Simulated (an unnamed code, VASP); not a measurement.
# GaPCl2 (honeycomb GaP sheet capped with Cl on both sides): VASP beside the unnamed code

Wanted: the spread between two codes on one cell, functional and k mesh. Of the first pair: The structure shown is the start of the unnamed-code relaxation below; VASP solves that cell, so the two are compared at the walk's first step.

Program: the unnamed code. Level of theory: plane waves, with VASP 6.6.1 beside it; PBE. Results are calculated unless marked as measured.

## Step 1: Starting point

The cell holds 4 atoms: 1 Ga, 1 P and 2 Cl. Its edges and angles: a = 4.019 Å, b = 4.019 Å, c = 17.930 Å, α = 90.0°, β = 90.0°, γ = 120.0°. As first built, before any earlier steps moved the atoms or strained the cell (in the runner's words): own sheet built from covalent radii; start for a relaxation. Vacuum lies along c.

As a file:

```cif
data_structure
_symmetry_space_group_name_H-M 'P 1'
_symmetry_Int_Tables_number 1
_cell_length_a 4.0192
_cell_length_b 4.0192
_cell_length_c 17.9300
_cell_angle_alpha 90.000
_cell_angle_beta 90.000
_cell_angle_gamma 120.000
_cell_volume 250.84
loop_
_atom_site_label
_atom_site_type_symbol
_atom_site_fract_x
_atom_site_fract_y
_atom_site_fract_z
_atom_site_occupancy
Ga1 Ga 0.33333 0.66667 0.51464 1
P2 P 0.66667 0.33333 0.48118 1
Cl3 Cl 0.33333 0.66667 0.63957 1
Cl4 Cl 0.66667 0.33333 0.36461 1
```

## Step 2: unnamed code: relaxation, PBE

The unnamed code runs on its default PAW (the set named soft_2) files.

The two programs are compared at the cell with which this relaxation starts, whose forces are those of its first step.

Input file input.yaml:

```yaml
crystal:
  lattice:
    - [4.019224, 0.0, 0.0]
    - [-2.009612, 3.48075, 0.0]
    - [0.0, 0.0, 17.93]
  atoms:
    - { symbol: Ga, position: [0.33333333, 0.66666667, 0.51464027] }
    - { symbol: P, position: [0.66666667, 0.33333333, 0.4811768] }
    - { symbol: Cl, position: [0.33333333, 0.66666667, 0.63957055] }
    - { symbol: Cl, position: [0.66666667, 0.33333333, 0.36461238] }
kpoints:
  mp_grid: { grid: [5, 5, 1] }
scf:
  occupations: { method: fermi_dirac, width: 0.05 }
  max_iter: 100
hamiltonian:
  xc: pbe
relax:
  adjacent_minimum: "off"
  f_tol: 0.05
  max_steps: 40
  cell: { fix: [c, alpha, beta] }
```

Run with:

```console
$ dft run input.yaml --threads 4 --pin off --max-ram 10240MiB --backend cpu --events-out ev --progress --plain --runs-dir out
```

Numbers of over 12 decimals in the logs are rounded to 6 here.

The log of the run:

```text
Engine: dft, aarch64-unknown-linux-gnu
Pseudopotentials: kind: paw
Pseudopotential: Ga, paw, valence charge 13, recommended cutoff 420 eV (normal), Ga.paw
Pseudopotential: P, paw, valence charge 5, recommended cutoff 420 eV (normal), P.paw
Pseudopotential: Cl, paw, valence charge 7, recommended cutoff 420 eV (normal), Cl.paw
Functional definition: PBE
  parameter kappa = 0.804
  parameter beta = 0.066725
  exchange = pbe_x(kappa = kappa, mu = beta*pi^2/3)
  correlation = pbe_c(beta = beta)
Crystal: 4 atoms, lattice volume = 250.839 Å³
Basis set: ecut = 420 eV, 4919 PW (Γ), exchange–correlation on 54×54×240 points (8 copies of the dense FFT grid, shifted against one another)
Bands: 20, of which v1, the nominal top of the filled ones, is band 16 counted from 1 (15 counted from 0)
Symmetry: 6 space group operations
Space group: P3m1 (ITA 156), of the structure as read, at distance tolerance 6.3e-5 Å
k-points: 5 of 25 (time reversal used)
Non-local potential: Ga, projectors of the file, l = 0: 2, l = 1: 2, l = 2: 3, l = 3: 1
Non-local potential: P, projectors of the file, l = 0: 2, l = 1: 2, l = 2: 2
Non-local potential: Cl, projectors of the file, l = 0: 2, l = 1: 2, l = 2: 2
PAW form: soft (Blöchl's): semilocal exchange-correlation on the pseudo side does not see the compensation charge
PAW one-centre angular grid: Ga, 590 points (default); XC on 64 Gauss nodes
PAW one-centre angular grid: P, 110 points (default); XC on 64 Gauss nodes
PAW one-centre angular grid: Cl, 110 points (default); XC on 64 Gauss nodes
Initial density: superposition of atomic densities (neutral atoms: chi_scale 0, normalization atom), corrected by the library's trained network
Initial wavefunctions: pseudopotential atomic-orbital guess
Functional: x = pbe(κ = 0.804, μ = 0.219515), c = pbe(β = 0.066725)
SCF iter   1: F=—  HF=-6700.227168 eV  |F-HF|=—  |Δ(HF+E_count)|=         —  Δρ=1.93e-3  dr2=2.24e-2  ethr=1.77e-3  ⟨swp⟩=6.6  Hψ=603  notcnv=0
preconditioner: auto → Resta (q_TF=auto, 1.936 Å⁻¹)  ε∞=2.1  [insulator: Δε(μ)=0.995 eV  Ē_g=12.500 eV  σ=0.050 eV  W_gap=1.00  n_scr=28 (ndim 8)  ℏωp=13.3 eV  f_vac=0.565  D(μ)=0.00/eV (n_scr^D=0)  ε∞_Penn≈2.1  vacuum switching on, ρ_ref=1.1e-2 e/Å³]
SCF iter   2: F=—  HF=-6700.223656 eV  |F-HF|=—  |Δ(HF+E_count)|=   3.51e-3  Δρ=8.54e-4  dr2=2.72e-3  ethr=7.01e-5  ⟨swp⟩=2.4  Hψ=193  notcnv=0
SCF iter   3: F=—  HF=-6700.223465 eV  |F-HF|=—  |Δ(HF+E_count)|=   1.91e-4  Δρ=4.18e-4  dr2=6.83e-4  ethr=8.51e-6  ⟨swp⟩=2.0  Hψ=138  notcnv=0
SCF iter   4: F=—  HF=-6700.223536 eV  |F-HF|=—  |Δ(HF+E_count)|=   7.06e-5  Δρ=1.22e-4  dr2=4.96e-5  ethr=2.13e-6  ⟨swp⟩=2.0  Hψ=124  notcnv=0
SCF iter   5: F=—  HF=-6700.223596 eV  |F-HF|=—  |Δ(HF+E_count)|=   6.05e-5  Δρ=3.86e-5  dr2=2.77e-6  ethr=1.55e-7  ⟨swp⟩=2.0  Hψ=159  notcnv=0
SCF iter   6: F=—  HF=-6700.223599 eV  |F-HF|=—  |Δ(HF+E_count)|=   2.76e-6  Δρ=1.42e-5  dr2=4.31e-7  ethr=8.64e-9  ⟨swp⟩=2.0  Hψ=175  notcnv=0
SCF iter   7: F=-6700.223599 eV  HF=-6700.223599 eV  |F-HF|=1.37e-8  |Δ(HF+E_count)|=   2.76e-7  Δρ=2.83e-6  dr2=2.47e-8  ethr=3.13e-10  ⟨swp⟩=5.0  Hψ=435  notcnv=0
SCF 1 converged in 7 iterations: F = -6700.223599 eV  dr2 = 2.47e-8
  greatest PAW one-centre occupation: 0.995 electrons in one spin orbital (limit 2), on the Ga atom at site 0 (counted from 0), in its partial waves of l = 2
relax step   1: F+E_penalty+E_count = -6700.22359889 eV  Δ(F+E_penalty+E_count) = +0.000e0 eV  max|allowed force component| = 1.537e0 eV/Å  Δτ_max = 0.0000 Å  P = -0.278 GPa  Ω = 250.839 Å³  fix = [c, alpha, beta]  reactions: c -1.080 GPa  (7 SCF iters, dr2 threshold 1.00e-7 eV, accepted)
[...]
relax step   2: F+E_penalty+E_count = -6700.29364779 eV  Δ(F+E_penalty+E_count) = -7.005e-2 eV  max|allowed force component| = 4.571e-1 eV/Å  Δτ_max = 0.1056 Å  P = -0.422 GPa  Ω = 245.838 Å³  energy of the carried Pulay correction = +2.270e-4 eV  fix = [c, alpha, beta]  reactions: c -1.342 GPa  (7 SCF iters, dr2 threshold 4.00e-7 eV, accepted)
[...]
relax step   3: F+E_penalty+E_count = -6700.30733569 eV  Δ(F+E_penalty+E_count) = -1.369e-2 eV  max|allowed force component| = 3.220e-1 eV/Å  Δτ_max = 0.0651 Å  P = +0.149 GPa  Ω = 247.816 Å³  energy of the carried Pulay correction = +1.367e-4 eV  fix = [c, alpha, beta]  reactions: c +0.441 GPa  (6 SCF iters, dr2 threshold 4.00e-7 eV, accepted)
[...]
relax step   4: F+E_penalty+E_count = -6700.31069930 eV  Δ(F+E_penalty+E_count) = -3.364e-3 eV  max|allowed force component| = 4.077e-2 eV/Å  Δτ_max = 0.0185 Å  P = -0.019 GPa  Ω = 247.615 Å³  energy of the carried Pulay correction = +1.458e-4 eV  fix = [c, alpha, beta]  reactions: c -0.072 GPa  (6 SCF iters, dr2 threshold 4.00e-7 eV, accepted)
[...]
relax step   5: F+E_penalty+E_count = -6700.31056205 eV  Δ(F+E_penalty+E_count) = +1.372e-4 eV  max|allowed force component| = 4.091e-2 eV/Å  Δτ_max = 0.0000 Å  P = -0.019 GPa  Ω = 247.615 Å³  fix = [c, alpha, beta]  reactions: c -0.072 GPa  stress off target by 7.34e-3 GPa on what of the cell is left free  SCF on the basis re-selected at this cell (its energy is not comparable with the rows above)  (7 SCF iters)
basis re-selected at this cell: Δ(F+E_penalty+E_count) = +1.372e-4 eV, ΔP = -0.000 GPa vs the last step (what re-selecting the basis moved, of the pressure what is left beyond the Pulay correction that the steps carried, after the strain that the cell walked since its last selection, with what the two solves' SCF thresholds leave and, on support functions, any second-order correction that the steps lacked; it is no m [...]
SCF converged after 7 iterations
Free energy (F): -6700.310562 eV
Harris-Foulkes:  -6700.310562 eV  (|F-HF|=5.46e-12)
Internal energy: -6700.310562 eV  (E = F + TS)
E sigma→0 (E₀):  -6700.310562 eV
Entropy (-TS):   -0.000000 eV (-0.000 meV/atom)
Fermi energy:    -1.811875 eV
--- Per-component energies (eV) ---
  E_band       = -348.964345
  E_kinetic    = 505.531376
  E_local      = -11899.785067  (includes V_loc(G=0)·N_el)
  E_nonlocal   = 516.549988
  E_hartree    = 5651.628740
  E_xc         = -342.705903
  E_vxc        = -359.919342  (∫ρ·V_xc dr)
  E_paw        = -3877.883511  (= ΣΔE_a)
  E_vpaw       = -414.598832  (= ΣTr[D̂ρ^β])
  E_aug_tail   = 0.000066  (compensation charges beyond the density's cutoff)
  E_ewald      = 2746.353748
  E_smearing   = -0.000000  (= −TS)
  E_closure    = -0.000000  (closes the sum)
  Σ components = -6700.310562   (vs F -6700.310562, Δ=0.00e0)
--- Forces (eV/Å), atoms counted from 1 ---
  atom   1  Ga    -0.00000000     0.00000000     0.02937946
  atom   2  P      0.00000000    -0.00000000    -0.04091168
  atom   3  Cl    -0.00000000     0.00000000    -0.01966975
  atom   4  Cl    -0.00000000     0.00000000     0.03120304
  max |Σ_I F_I| component: 1.07e-6 eV/Å
--- Stress (GPa, compression-positive) ---
        0.007343       0.000000      -0.000000
       -0.000000       0.007343       0.000000
       -0.000000       0.000000      -0.071928
  P = ⅓ Tr σ = -0.0191 GPa (-0.191 kbar)
--- Relaxed structure (4 steps of the walk, 4 accepted, 1 SCFs on fresh bases) ---
  F+E_penalty+E_count = -6700.31056205 eV   max|allowed force component| = 4.091e-2 eV/Å   (the final SCF, on the basis selected at the relaxed cell)
  cell:  # Å, volume = 247.6154 Å³
    - [3.993313, 0, 0]
    - [-1.996657, 3.458311, 0]
    - [0, 0, 17.93]
  atoms:
    - { symbol: Ga, position: [0.333333, 0.666667, 0.519427] }
    - { symbol: P, position: [0.666667, 0.333333, 0.478162] }
    - { symbol: Cl, position: [0.333333, 0.666667, 0.639728] }
    - { symbol: Cl, position: [0.666667, 0.333333, 0.362683] }
```

Wall time 4.2 s (4 threads of Arm Neoverse V1, shared host); peak memory 0.47 GiB.

Reading the cycles: dr2 is the Hartree energy of the density residual (eV), the measure of convergence; HF is the Harris–Foulkes estimate of the energy, which meets the free energy F at convergence.

## Step 3: VASP: single point, PBE, start cell, pair 1

The same cell, functional, mesh and smearing now go to VASP, with its own data sets.

Lines of VASP's logs that name or quote its potential files are left out.

Input file INCAR:

```
SYSTEM = GaPCl2
PREC = Accurate
ENCUT = 400
EDIFF = 1E-06
NELM = 120
ISMEAR = -1
SIGMA = 0.05
LREAL = .FALSE.
ALGO = Normal
GGA = PE
NBANDS = 22
LORBIT = 11
LWAVE = .FALSE.
LCHARG = .FALSE.
ISIF = 2
LASPH = .TRUE.
GGA_COMPAT = .FALSE.
EFERMI = MIDGAP
```

Input file POSCAR:

```
GaPCl2
1.0
    4.0192240000      0.0000000000      0.0000000000
   -2.0096120000      3.4807500000      0.0000000000
    0.0000000000      0.0000000000     17.9300000000
Ga P Cl
1 1 2
Direct
    0.3333333333      0.6666666667      0.5146402677
    0.6666666667      0.3333333333      0.4811767987
    0.3333333333      0.6666666667      0.6395705521
    0.6666666667      0.3333333333      0.3646123815
```

Input file KPOINTS:

```
Automatic mesh
0
Gamma
5 5 1
0 0 0
```

PAW data sets: Ga_d, P and Cl (PBE family, release 64).

Run with:

```console
$ mpirun -np 1 vasp_std
```

The log of the run:

```text
[banner, memory and clock lines left out]
running    1 mpi-ranks, on    1 nodes
 distrk:  each k-point on    1 cores,    1 groups
 distr:  one band on    1 cores,    1 groups

 POSCAR found type information on POSCAR GaP Cl
 POSCAR found :  3 types and       4 ions
 LDA part: xc-table for (Slater+PW92), standard interpolation
 POSCAR, INCAR and KPOINTS ok, starting setup
 FFT: planning ... GRIDC
 FFT: planning ... GRID_SOFT
 FFT: planning ... GRID
 WAVECAR not read
 entering main loop
       N       E                     dE             d eps       ncg     rms          rms(c)
DAV:   1     0.233715575553E+03    0.23372E+03   -0.11655E+04   220   0.104E+03
DAV:   2     0.175724545704E+02   -0.21614E+03   -0.20635E+03   306   0.246E+02
DAV:   3    -0.138172617771E+02   -0.31390E+02   -0.31020E+02   276   0.101E+02
DAV:   4    -0.150233010868E+02   -0.12060E+01   -0.12034E+01   338   0.240E+01
DAV:   5    -0.150351334842E+02   -0.11832E-01   -0.11831E-01   270   0.227E+00    0.885E+00
DAV:   6    -0.145555081352E+02    0.47963E+00   -0.57173E-01   362   0.132E+01    0.585E+00
DAV:   7    -0.144869659415E+02    0.68542E-01   -0.56191E-01   318   0.104E+01    0.107E+00
DAV:   8    -0.144737732385E+02    0.13193E-01   -0.16085E-01   332   0.485E+00    0.498E-01
DAV:   9    -0.144741568642E+02   -0.38363E-03   -0.18940E-02   280   0.938E-01    0.220E-01
DAV:  10    -0.144739066685E+02    0.25020E-03   -0.16199E-03   394   0.671E-01    0.128E-01
DAV:  11    -0.144742157171E+02   -0.30905E-03   -0.14866E-03   268   0.277E-01    0.434E-02
DAV:  12    -0.144743161953E+02   -0.10048E-03   -0.11046E-04   314   0.752E-02    0.301E-02
DAV:  13    -0.144744947259E+02   -0.17853E-03   -0.52686E-05   276   0.616E-02    0.148E-02
DAV:  14    -0.144746909280E+02   -0.19620E-03   -0.65610E-05   268   0.614E-02    0.160E-02
DAV:  15    -0.144747945327E+02   -0.10360E-03   -0.15906E-05   262   0.221E-02    0.825E-03
DAV:  16    -0.144748840462E+02   -0.89513E-04   -0.47432E-06   222   0.100E-02    0.459E-03
DAV:  17    -0.144749732333E+02   -0.89187E-04   -0.57879E-06   222   0.131E-02    0.504E-03
DAV:  18    -0.144750340223E+02   -0.60789E-04   -0.37439E-06   230   0.108E-02    0.378E-03
DAV:  19    -0.144750490790E+02   -0.15057E-04   -0.55539E-07   196   0.577E-03    0.179E-03
DAV:  20    -0.144750551686E+02   -0.60896E-05   -0.27554E-07   188   0.308E-03    0.509E-04
DAV:  21    -0.144750577798E+02   -0.26112E-05   -0.17441E-07   188   0.197E-03    0.438E-04
DAV:  22    -0.144750581968E+02   -0.41706E-06   -0.52920E-08   176   0.128E-03
   1 F= -.14475058E+02 E0= -.14475054E+02  d E =-.776265E-05
```

Parts of OUTCAR (step 3):

```text
ion  position               nearest neighbor table
   1  0.333  0.667  0.515-   3 2.24   2 2.40   2 2.40   2 2.40
   2  0.667  0.333  0.481-   4 2.09   1 2.40   1 2.40   1 2.40
   3  0.333  0.667  0.640-   1 2.24
   4  0.667  0.333  0.365-   2 2.09

  LATTYP: Found a hexagonal cell.
 ALAT       =     4.0192240000
 C/A-ratio  =     4.4610601449

 Subroutine GETGRP returns: Found  6 space group operations
 (whereof  6 operations were pure point group operations)

The static configuration has the point symmetry C_3v.

 Found      5 irreducible k-points:

   k-points           NKPTS =      5   k-points in BZ     NKDIM =      5   number of bands    NBANDS=     22

   dimension x,y,z NGX =    28 NGY =   28 NGZ =  120
   dimension x,y,z NGXF=    56 NGYF=   56 NGZF=  240

   ENCUT  =  400.0 eV  29.40 Ry    5.42 a.u.   6.55  6.55 29.24*2*pi/ulx,y,z

   NELECT =      32.0000    total number of electrons

 k-points in reciprocal lattice and weights: Automatic mesh
   0.00000000  0.00000000  0.00000000       0.040
   0.20000000 -0.00000000  0.00000000       0.240
   0.40000000  0.00000000  0.00000000       0.240
   0.20000000  0.20000000  0.00000000       0.240
   0.40000000  0.20000000  0.00000000       0.240

 average (electrostatic) potential at core
       1 -73.2934       2 -92.3435       3 -97.2063       4 -99.0619

 E-fermi :  -2.9620

 k-point     1 :       0.0000    0.0000    0.0000
  band No.  band energies     occupation
    ...
     12      -5.9695      2.00000
     13      -4.2481      2.00000
     14      -4.2481      2.00000
     15      -3.4702      1.99992
     16      -3.4702      1.99992
     17      -2.4954      0.00018
     18      -0.8171      0.00000
     19       1.0288      0.00000
     20       1.0288      0.00000
     21       2.3097      0.00000
    ...

 k-point     2 :       0.2000   -0.0000    0.0000
  band No.  band energies     occupation
    ...
     12      -6.2024      2.00000
     13      -5.0273      2.00000
     14      -4.5263      2.00000
     15      -4.1854      2.00000
     16      -3.6219      2.00000
     17      -1.2703      0.00000
     18      -0.5171      0.00000
     19       1.3013      0.00000
     20       2.1854      0.00000
     21       2.6258      0.00000
    ...

 k-point     3 :       0.4000    0.0000    0.0000
  band No.  band energies     occupation
    ...
     12      -6.7257      2.00000
     13      -5.3060      2.00000
     14      -4.8750      2.00000
     15      -4.7854      2.00000
     16      -3.7938      2.00000
     17      -1.3155      0.00000
     18      -0.3451      0.00000
     19       1.6969      0.00000
     20       3.9507      0.00000
     21       3.9636      0.00000
    ...

  Total        0.1160844      0.1160844     -1.9771862      0.0000000     -0.0000000     -0.0000000
  in kB        0.7414625      0.7414625    -12.6288214      0.0000000     -0.0000000     -0.0000000
  external PRESSURE =      -3.7152988 kB  Pullay stress =       0.0000000 kB

  energy-cutoff  :      400.00
  volume of cell :      250.84
      direct lattice vectors                 reciprocal lattice vectors
     4.019224000  0.000000000  0.000000000     0.248804247  0.143647202  0.000000000
    -2.009612000  3.480750000  0.000000000     0.000000000  0.287294405  0.000000000
     0.000000000  0.000000000 17.930000000     0.000000000  0.000000000  0.055772448

 POSITION                                       TOTAL-FORCE (eV/Angst)
 -----------------------------------------------------------------------------------
     -0.00000      2.32050      9.22750        -0.000000      0.000000      1.556045
      2.00961      1.16025      8.62750         0.000000     -0.000000     -0.777227
     -0.00000      2.32050     11.46750         0.000000     -0.000000     -0.899728
      2.00961      1.16025      6.53750         0.000000     -0.000000      0.120911
 -----------------------------------------------------------------------------------
    total drift:                                0.000004     -0.000004     -0.001083

  FREE ENERGIE OF THE ION-ELECTRON SYSTEM (eV)
  ---------------------------------------------------
  free  energy   TOTEN  =       -14.4750581968 eV

  energy  without entropy=      -14.4750504342  energy(sigma->0) =      -14.47505432

 total charge
# of ion       s       p       d       tot
------------------------------------------
    1        0.846   0.776  10.025  11.647
    2        1.043   1.406   0.000   2.449
    3        1.606   3.475   0.000   5.081
    4        1.609   3.481   0.000   5.090
--------------------------------------------------
tot          5.104   9.138  10.025  24.267

[... 2 further parts left out ...]
```

## Step 4: Differences

Known differences besides the potentials themselves: the cutoff is 420 eV in the unnamed code and 400 eV in VASP. Total energies have different zeros and are not compared.

Forces (eV/Å; atoms numbered as in POSCAR):

```csv
atom,"unnamed code x, y, z","VASP x, y, z"
Ga1,"0.000, 0.000, 1.537","0.000, 0.000, 1.556"
P2,"0.000, 0.000, -0.685","0.000, 0.000, -0.777"
Cl3,"0.000, 0.000, -0.888","0.000, 0.000, -0.900"
Cl4,"0.000, 0.000, 0.035","0.000, 0.000, 0.121"
```

The forces differ by 37 meV/Å r.m.s., which is 6.5 % of the r.m.s. force of 0.566 eV/Å (both taken over all components). Where the cell holds vacuum, a pressure given here is an average over it and none of the material.

## Step 5: unnamed code: relaxation, PBE

This run makes the geometry at which the two programs are then compared.

The structure compared here is the end of the unnamed-code relaxation.

This is the run of step 2 again, met here at its other cell.

(Part 1 of 2 ends here.)

[Lines on the potential files, build, host, timing and source positions are cut from VASP's logs without a mark.]

[Logs are printed without paths, hosts, clocks, repeated set-up lines and the standing remarks that a program may print on its own settings, such as how far it seeks lower states.]

[Hosts, paths, dates, database ids (printed as entryN), source tags and the programs' standing remarks are cut or masked in the printed files.]

[VASP runs that did not converge can be left out without a line of their own.]
